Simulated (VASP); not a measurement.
# Sound and unsound inputs on Nb, part 2 of 3

Which changes to a sound input spoil a run on Nb, which are harmless, and which give a warning? All runs use PBE. The start is a cell from a database of measured crystal structures.

VASP 6.6.1; PBE; plane waves and PAW (Nb_sv).

Still holding for the runs below: This run has no spin polarisation. Its electron count is odd, so without a moment it is a metal by construction. The k-mesh is coarse for a metal.

So far. Step 5 (A single point (PBE) with a changed input): The run ends at a pressure of 0.19 GPa.

### 6. Full relaxation (PBE) with a changed input

Properties are meant for the cell that this level of theory prefers, so cell and atoms are relaxed first (ISIF = 3) until forces and stress are small; EDIFFG sets the threshold. Some settings are moved from the usual, to see what they do.

INCAR reads:

```
SYSTEM = Nb
PREC = Accurate
ENCUT = 700
EDIFF = 1E-06
NELM = 100
ISMEAR = -1
SIGMA = 0.05
LREAL = .FALSE.
ALGO = Normal
GGA = PE
NBANDS = 12
LASPH = .TRUE.
LORBIT = 11
LWAVE = .FALSE.
LCHARG = .FALSE.
KPAR = 2
IBRION = 2
NSW = 60
ISIF = 3
EDIFFG = -0.01
IMIX = 1
AMIX = 0.1
```

POSCAR reads:

```
Nb
1.0
   -1.6506050000      1.6506050000      1.6506050000
    1.6506050000     -1.6506050000      1.6506050000
    1.6506050000      1.6506050000     -1.6506050000
Nb
1
Direct
    0.0000000000      0.0000000000      0.0000000000
```

KPOINTS reads:

```
Automatic mesh
0
Gamma
9 9 9
0 0 0
```

The projector-augmented-wave data sets are Nb_sv (PBE family, release 64).

Started as:

```sh
mpirun -np 2 vasp_std
```

What it wrote:

```text
[... set-up lines as in an earlier step ...]
 entering main loop
       N       E                     dE             d eps       ncg     rms          rms(c)
DAV:   1     0.146079146094E+03    0.14608E+03   -0.86703E+03   840   0.138E+03
DAV:   2    -0.384132586678E+01   -0.14992E+03   -0.14434E+03   880   0.448E+02
DAV:   3    -0.101685560548E+02   -0.63272E+01   -0.59187E+01  1184   0.806E+01
DAV:   4    -0.106295546186E+02   -0.46100E+00   -0.45735E+00  1248   0.189E+01
DAV:   5    -0.106457839018E+02   -0.16229E-01   -0.16226E-01  1184   0.310E+00    0.710E+00
DAV:   6    -0.105195416348E+02    0.12624E+00   -0.41088E-02  1356   0.255E+00    0.589E+00
DAV:   7    -0.104304668836E+02    0.89075E-01   -0.25779E-02  1364   0.206E+00    0.490E+00
DAV:   8    -0.103678968327E+02    0.62570E-01   -0.18139E-02  1392   0.173E+00    0.408E+00
DAV:   9    -0.103241537422E+02    0.43743E-01   -0.12752E-02  1372   0.145E+00    0.341E+00
DAV:  10    -0.102937423439E+02    0.30411E-01   -0.90649E-03  1392   0.123E+00    0.287E+00
DAV:  11    -0.102727248220E+02    0.21018E-01   -0.63816E-03  1384   0.103E+00    0.242E+00
DAV:  12    -0.102582954158E+02    0.14429E-01   -0.45398E-03  1384   0.872E-01    0.205E+00
DAV:  13    -0.102484680576E+02    0.98274E-02   -0.32184E-03  1388   0.737E-01    0.175E+00
DAV:  14    -0.102418391856E+02    0.66289E-02   -0.22877E-03  1384   0.624E-01    0.150E+00
DAV:  15    -0.102374222843E+02    0.44169E-02   -0.16317E-03  1384   0.529E-01    0.130E+00
DAV:  16    -0.102345261420E+02    0.28961E-02   -0.11660E-03  1388   0.449E-01    0.113E+00
DAV:  17    -0.102326684811E+02    0.18577E-02   -0.83642E-04  1388   0.382E-01    0.987E-01
DAV:  18    -0.102315138247E+02    0.11547E-02   -0.60029E-04  1388   0.325E-01    0.871E-01
DAV:  19    -0.102308302408E+02    0.68358E-03   -0.43567E-04  1380   0.278E-01    0.773E-01
DAV:  20    -0.102304579744E+02    0.37227E-03   -0.31482E-04  1388   0.238E-01    0.690E-01
DAV:  21    -0.102302876155E+02    0.17036E-03   -0.23059E-04  1376   0.204E-01    0.619E-01
DAV:  22    -0.102302448819E+02    0.42734E-04   -0.16863E-04  1364   0.176E-01    0.558E-01
DAV:  23    -0.102302798407E+02   -0.34959E-04   -0.12611E-04  1376   0.152E-01    0.505E-01
DAV:  24    -0.102303591400E+02   -0.79299E-04   -0.92100E-05  1352   0.132E-01    0.458E-01
DAV:  25    -0.102304609909E+02   -0.10185E-03   -0.70412E-05  1372   0.115E-01    0.416E-01
DAV:  26    -0.102305714182E+02   -0.11043E-03   -0.51851E-05  1336   0.100E-01    0.379E-01
DAV:  27    -0.102306817429E+02   -0.11032E-03   -0.40511E-05  1356   0.881E-02    0.346E-01
DAV:  28    -0.102307868386E+02   -0.10510E-03   -0.30204E-05  1336   0.772E-02    0.316E-01
DAV:  29    -0.102308839097E+02   -0.97071E-04   -0.24038E-05  1352   0.684E-02    0.288E-01
DAV:  30    -0.102309716858E+02   -0.87776E-04   -0.18077E-05  1324   0.604E-02    0.264E-01
[...]
DAV:  48    -0.102315026581E+02   -0.54510E-05   -0.77277E-07   544   0.132E-02    0.517E-02
DAV:  49    -0.102315072885E+02   -0.46304E-05   -0.63270E-07   492   0.123E-02    0.471E-02
DAV:  50    -0.102315112247E+02   -0.39362E-05   -0.59209E-07   480   0.119E-02    0.430E-02
DAV:  51    -0.102315145778E+02   -0.33531E-05   -0.53488E-07   472   0.110E-02    0.392E-02
DAV:  52    -0.102315174332E+02   -0.28554E-05   -0.40513E-07   492   0.101E-02    0.357E-02
DAV:  53    -0.102315198662E+02   -0.24329E-05   -0.35154E-07   444   0.943E-03    0.326E-02
DAV:  54    -0.102315219425E+02   -0.20764E-05   -0.29879E-07   420   0.871E-03    0.297E-02
DAV:  55    -0.102315237156E+02   -0.17731E-05   -0.25944E-07   420   0.817E-03    0.271E-02
DAV:  56    -0.102315252332E+02   -0.15176E-05   -0.22490E-07   420   0.749E-03    0.246E-02
DAV:  57    -0.102315265330E+02   -0.12998E-05   -0.19142E-07   420   0.699E-03    0.225E-02
DAV:  58    -0.102315276494E+02   -0.11164E-05   -0.16558E-07   420   0.636E-03    0.205E-02
DAV:  59    -0.102315286078E+02   -0.95845E-06   -0.13792E-07   420   0.587E-03
   1 F= -.10231529E+02 E0= -.10225575E+02  d E =-.102315E+02
 curvature:   0.00 expect dE= 0.000E+00 dE for cont linesearch  0.000E+00
 trial: gam= 0.00000 g(F)=  0.826E-61 g(S)=  0.890E-03 ort = 0.000E+00 (trialstep = 0.100E+01)
 search vector abs. value=  0.890E-03
 bond charge predicted
       N       E                     dE             d eps       ncg     rms          rms(c)
DAV:   1    -0.102496141578E+02   -0.18087E-01   -0.50159E-01  1124   0.103E+01    0.107E+00
DAV:   2    -0.102450970634E+02    0.45171E-02   -0.18209E-02  1012   0.146E+00    0.941E-01
DAV:   3    -0.102403990782E+02    0.46980E-02   -0.20081E-03  1380   0.547E-01    0.754E-01
DAV:   4    -0.102371613489E+02    0.32377E-02   -0.13109E-03  1424   0.394E-01    0.599E-01
DAV:   5    -0.102349749840E+02    0.21864E-02   -0.85836E-04  1444   0.321E-01    0.474E-01
DAV:   6    -0.102335095831E+02    0.14654E-02   -0.60610E-04  1416   0.267E-01    0.373E-01
DAV:   7    -0.102325396603E+02    0.96992E-03   -0.43476E-04  1428   0.223E-01    0.291E-01
DAV:   8    -0.102319090308E+02    0.63063E-03   -0.31255E-04  1432   0.186E-01    0.226E-01
DAV:   9    -0.102315091325E+02    0.39990E-03   -0.22219E-04  1420   0.155E-01    0.175E-01
DAV:  10    -0.102312648428E+02    0.24429E-03   -0.16099E-04  1392   0.130E-01    0.136E-01
DAV:  11    -0.102311244848E+02    0.14036E-03   -0.11691E-04  1428   0.109E-01    0.107E-01
DAV:  12    -0.102310523719E+02    0.72113E-04   -0.83388E-05  1412   0.906E-02    0.868E-02
DAV:  13    -0.102310241554E+02    0.28217E-04   -0.61474E-05  1424   0.764E-02    0.743E-02
DAV:  14    -0.102310233508E+02    0.80460E-06   -0.44669E-05  1396   0.639E-02    0.676E-02
DAV:  15    -0.102310388318E+02   -0.15481E-04   -0.32554E-05  1432   0.535E-02    0.646E-02
DAV:  16    -0.102310632120E+02   -0.24380E-04   -0.23942E-05  1388   0.450E-02    0.634E-02
DAV:  17    -0.102310916994E+02   -0.28487E-04   -0.17985E-05  1416   0.382E-02    0.630E-02
DAV:  18    -0.102311212484E+02   -0.29549E-04   -0.13255E-05  1400   0.321E-02    0.626E-02
DAV:  19    -0.102311499807E+02   -0.28732E-04   -0.97979E-06  1380   0.272E-02    0.620E-02
DAV:  20    -0.102311768171E+02   -0.26836E-04   -0.74306E-06  1328   0.233E-02    0.609E-02
DAV:  21    -0.102312012109E+02   -0.24394E-04   -0.55942E-06  1316   0.202E-02    0.595E-02
DAV:  22    -0.102312229592E+02   -0.21748E-04   -0.44643E-06  1316   0.175E-02    0.577E-02
DAV:  23    -0.102312420498E+02   -0.19091E-04   -0.31982E-06  1244   0.151E-02    0.555E-02
DAV:  24    -0.102312586153E+02   -0.16566E-04   -0.28154E-06  1152   0.137E-02    0.532E-02
DAV:  25    -0.102312728586E+02   -0.14243E-04   -0.22235E-06  1144   0.123E-02    0.508E-02
DAV:  26    -0.102312850132E+02   -0.12155E-04   -0.20693E-06  1036   0.113E-02    0.482E-02
DAV:  27    -0.102312953214E+02   -0.10308E-04   -0.15378E-06   980   0.103E-02    0.456E-02
DAV:  28    -0.102313040218E+02   -0.87004E-05   -0.14848E-06   944   0.961E-03    0.431E-02
DAV:  29    -0.102313113153E+02   -0.72935E-05   -0.98870E-07   824   0.857E-03    0.404E-02
DAV:  30    -0.102313173891E+02   -0.60739E-05   -0.82138E-07   672   0.835E-03    0.378E-02
DAV:  31    -0.102313224591E+02   -0.50699E-05   -0.11248E-06   764   0.848E-03    0.356E-02
DAV:  32    -0.102313266545E+02   -0.41954E-05   -0.61369E-07   596   0.695E-03    0.330E-02
DAV:  33    -0.102313301124E+02   -0.34579E-05   -0.62361E-07   640   0.729E-03    0.309E-02
DAV:  34    -0.102313329531E+02   -0.28407E-05   -0.48502E-07   556   0.683E-03    0.286E-02
DAV:  35    -0.102313352790E+02   -0.23259E-05   -0.51262E-07   516   0.701E-03    0.266E-02
DAV:  36    -0.102313371757E+02   -0.18967E-05   -0.42939E-07   504   0.673E-03    0.245E-02
DAV:  37    -0.102313387204E+02   -0.15447E-05   -0.49253E-07   540   0.687E-03    0.228E-02
DAV:  38    -0.102313399784E+02   -0.12581E-05   -0.43424E-07   540   0.610E-03    0.212E-02
DAV:  39    -0.102313409874E+02   -0.10090E-05   -0.28987E-07   480   0.577E-03    0.196E-02
DAV:  40    -0.102313417938E+02   -0.80636E-06   -0.25399E-07   432   0.532E-03
   2 F= -.10231342E+02 E0= -.10225301E+02  d E =0.186814E-03
[...]
3 F= -.10231749E+02 E0= -.10225755E+02  d E =-.220628E-03
[...]
4 F= -.10231744E+02 E0= -.10225755E+02  d E =-.215733E-03
[...]
5 F= -.10231655E+02 E0= -.10225684E+02  d E =-.126705E-03
[...]
6 F= -.10231591E+02 E0= -.10225629E+02  d E =-.628490E-04
 curvature:  -0.20 expect dE=-0.961E-05 dE for cont linesearch -0.961E-05
 ZBRENT: bisectioning
 opt :   0.0448  next Energy=   -10.231598 (dE=-0.698E-04)
 bond charge predicted
       N       E                     dE             d eps       ncg     rms          rms(c)
DAV:   1    -0.102316022080E+02   -0.10234E-04   -0.92073E-04  1048   0.451E-01    0.482E-02
DAV:   2    -0.102315857005E+02    0.16507E-04   -0.35978E-05  1036   0.721E-02    0.407E-02
DAV:   3    -0.102315719169E+02    0.13784E-04   -0.93888E-06  1392   0.333E-02    0.311E-02
DAV:   4    -0.102315638774E+02    0.80394E-05   -0.62463E-06  1340   0.261E-02    0.240E-02
DAV:   5    -0.102315596740E+02    0.42034E-05   -0.44003E-06  1296   0.218E-02    0.190E-02
DAV:   6    -0.102315579246E+02    0.17494E-05   -0.29081E-06  1040   0.182E-02    0.161E-02
DAV:   7    -0.102315577269E+02    0.19775E-06   -0.27768E-06  1108   0.156E-02
   7 F= -.10231558E+02 E0= -.10225600E+02  d E =-.291190E-04
 curvature:  -0.14 expect dE=-0.247E-06 dE for cont linesearch -0.247E-06
 trial: gam=-0.04203 g(F)=  0.600E-61 g(S)=  0.172E-05 ort = 0.391E-04 (trialstep = 0.809E+00)
 search vector abs. value=  0.343E-08
 reached required accuracy - stopping structural energy minimisation
```

Elapsed: 1.7 min, on 2 MPI ranks of Intel Xeon Platinum 8259CL at 2.50GHz (Skylake/Cascade Lake), shared host; peak memory 0.3 GiB.

OUTCAR, selected parts (step 6):

```text
   ENCUT  =  700.0 eV  51.45 Ry    7.17 a.u.   6.17  6.17  6.17*2*pi/ulx,y,z

   NELECT =      13.0000    total number of electrons

 E-fermi :  11.1973

 k-point     1 :       0.0000    0.0000    0.0000
  band No.  band energies     occupation
      1     -43.1636      2.00000
      2     -18.4624      2.00000
      3     -18.4624      2.00000
      4     -18.4624      2.00000
      5       5.2490      2.00000
      6      11.5617      0.00137
      7      11.5617      0.00137
      8      11.5617      0.00137
      9      14.4743      0.00000
     10      14.4743      0.00000
    ...

  Total        0.0034481      0.0034481      0.0034481     -0.0000000      0.0000000     -0.0000000
  in kB        0.3069565      0.3069565      0.3069565     -0.0000000      0.0000000     -0.0000000
  external PRESSURE =       0.3069565 kB  Pullay stress =       0.0000000 kB

 POSITION                                       TOTAL-FORCE (eV/Angst)
 -----------------------------------------------------------------------------------
      0.00000      0.00000     -0.00000        -0.000000      0.000000      0.000000
 -----------------------------------------------------------------------------------
    total drift:                               -0.000000     -0.000000     -0.000000

  FREE ENERGIE OF THE ION-ELECTRON SYSTEM (eV)
  ---------------------------------------------------
  free  energy   TOTEN  =       -10.2315577269 eV

  energy  without entropy=      -10.2196417244  energy(sigma->0) =      -10.22559973

 reached required accuracy - stopping structural energy minimisation

[... 5 parts as in an earlier step ...]

[... 11 further parts left out ...]
```

CONTCAR:

```
Nb
   1.00000000000000
    -1.6508847118852399    1.6508847118852399    1.6508847118852399
     1.6508847118852399   -1.6508847118852399    1.6508847118852399
     1.6508847118852399    1.6508847118852399   -1.6508847118852399
  Nb
     1
Direct
     0.0000000000000000    0.0000000000000000    0.0000000000000000
```

IMIX and AMIX act on the way to self-consistency or on speed; a fully converged result doesn't depend on them, though slow mixing can meet EDIFF with the stress still off. The run keeps the 48 symmetry operations of its start, so it cannot find a distortion of lower symmetry.

Little changed from the start: no atom moved by 0.005 Å and no cell edge by 0.1 %.

Numbers from this step:

```yaml
energy_at_zero_smearing: -10.23 eV
fermi_energy: 11.20 eV
pressure: 0.03070 GPa
scf_cycles_over_all_ionic_steps: 172
```

It ends with forces that vanish by symmetry and a pressure of 0.03 GPa.

### 7. Relaxing cell and atoms (PBE) with a changed input

This run is made with a changed input; what comes of it follows.

INCAR reads:

```
SYSTEM = Nb
PREC = Accurate
ENCUT = 400
EDIFF = 1E-06
NELM = 95
ISMEAR = -1
SIGMA = 0.05
LREAL = .FALSE.
ALGO = Normal
GGA = PE
NBANDS = 12
LASPH = .TRUE.
LORBIT = 11
LWAVE = .FALSE.
LCHARG = .FALSE.
KPAR = 2
IBRION = 2
NSW = 30
ISIF = 3
EDIFFG = -0.01
ICHARG = 11
```

POSCAR is that of step 6.

KPOINTS is that of step 6.

Started as:

```sh
mpirun -np 2 vasp_std
```

What it wrote:

```text
[banner, memory and clock lines left out]
[...]
LDA part: xc-table for (Slater+PW92), standard interpolation
 WARNING: stress and forces are not correct
 POSCAR, INCAR and KPOINTS ok, starting setup
[...]
WARNING: CHGCAR is incomplete
|                                                                             |
|     EEEEEEE  RRRRRR   RRRRRR   OOOOOOO  RRRRRR      ###     ###     ###     |
|     E        R     R  R     R  O     O  R     R     ###     ###     ###     |
|     E        R     R  R     R  O     O  R     R     ###     ###     ###     |
|     EEEEE    RRRRRR   RRRRRR   O     O  RRRRRR       #       #       #      |
|     E        R   R    R   R    O     O  R   R                               |
|     E        R    R   R    R   O     O  R    R      ###     ###     ###     |
|     EEEEEEE  R     R  R     R  OOOOOOO  R     R     ###     ###     ###     |
|                                                                             |
|     ERROR: charge density could not be read from file CHGCAR for            |
|     ICHARG>10                                                               |
|                                                                             |
|       ---->  I REFUSE TO CONTINUE WITH THIS SICK JOB ... BYE!!! <----       |
|                                                                             |

1
1

[... 1 part as in an earlier step ...]
```

Elapsed: 2.8 s, on 2 MPI ranks.

The input was rejected at the start.

VASP's message: “ERROR: charge density could not be read from file CHGCAR for ICHARG>10”. No number of this run is used.

The fault in the input: density file missing or never updated (ICHARG = 11). ICHARG = 11 needs the CHGCAR of a converged run, and 12 never updates the atomic density.

### 8. A single point (PBE) with a changed input, try 2

A single point gives energy, forces and stress at these settings. Some settings are moved from the usual, to see what they do.

Changes to INCAR since step 7:

```diff
@@ -4,3 +4,3 @@
 EDIFF = 1E-06
-NELM = 95
+NELM = 100
 ISMEAR = -1
@@ -16,6 +16,3 @@
 KPAR = 2
-IBRION = 2
-NSW = 30
-ISIF = 3
-EDIFFG = -0.01
-ICHARG = 11
+ISIF = 2
+ISYM = 1
```

POSCAR is that of step 7.

KPOINTS is that of step 7.

Started as:

```sh
mpirun -np 2 vasp_std
```

What it wrote:

```text
[... set-up lines as in an earlier step ...]
 entering main loop
       N       E                     dE             d eps       ncg     rms          rms(c)
[... 5 cycles as in an earlier step ...]
DAV:   6    -0.102710664587E+02    0.37533E+00   -0.56717E-01  1336   0.915E+00    0.261E+00
DAV:   7    -0.102241849851E+02    0.46881E-01   -0.17974E-01  1380   0.510E+00    0.929E-01
DAV:   8    -0.102285942946E+02   -0.44093E-02   -0.10484E-02   996   0.133E+00    0.555E-02
DAV:   9    -0.102286338036E+02   -0.39509E-04   -0.73672E-04  1360   0.261E-01    0.339E-02
DAV:  10    -0.102286459625E+02   -0.12159E-04   -0.17786E-05  1020   0.545E-02    0.102E-02
DAV:  11    -0.102286384596E+02    0.75029E-05   -0.26512E-06  1032   0.244E-02    0.227E-03
DAV:  12    -0.102286384703E+02   -0.10657E-07   -0.92828E-08   624   0.390E-03
   1 F= -.10228638E+02 E0= -.10222688E+02  d E =-.119007E-01
```

Elapsed: 4 s, on 2 MPI ranks; peak memory 0.22 GiB; 6.9 s of CPU time.

OUTCAR, selected parts (step 8):

```text
   NELECT =      13.0000    total number of electrons

 E-fermi :  11.2086

  Total        0.0216653      0.0216653      0.0216653      0.0000000      0.0000000     -0.0000000
  in kB        1.9296841      1.9296841      1.9296841      0.0000000      0.0000000     -0.0000000
  external PRESSURE =       1.9296841 kB  Pullay stress =       0.0000000 kB

 POSITION                                       TOTAL-FORCE (eV/Angst)
 -----------------------------------------------------------------------------------
      0.00000      0.00000      0.00000         0.000000      0.000000     -0.000000
 -----------------------------------------------------------------------------------
    total drift:                                0.000000     -0.000000     -0.000000

  FREE ENERGIE OF THE ION-ELECTRON SYSTEM (eV)
  ---------------------------------------------------
  free  energy   TOTEN  =       -10.2286384703 eV

  energy  without entropy=      -10.2167377284  energy(sigma->0) =      -10.22268810

[... 16 parts as in an earlier step ...]

[... 2 further parts left out ...]
```

Numbers from this step:

```yaml
scf_cycles: 12
energy_at_zero_smearing: -10.22 eV
fermi_energy: 11.21 eV
pressure: 0.1930 GPa
```

Energy and pressure equal those of the reference run, within 0.01 meV an atom and 0.01 GPa.

The run ends at a pressure of 0.19 GPa.

(Part 2 of 3 ends here.)

[Lines on the potential files, build, host, timing and source positions are cut from VASP's logs without a mark.]

[Logs are printed without paths, hosts, clocks, repeated set-up lines and the standing remarks that a program may print on its own settings, such as how far it seeks lower states.]

[Hosts, paths, dates, database ids (printed as entryN), source tags and the programs' standing remarks are cut or masked in the printed files.]

[A measured line is paired with the nearest computed mode of its activity, which favours agreement.]

[In band tables of VASP the shares of atoms and orbitals are scaled to a sum of 1 inside the atoms' spheres.]
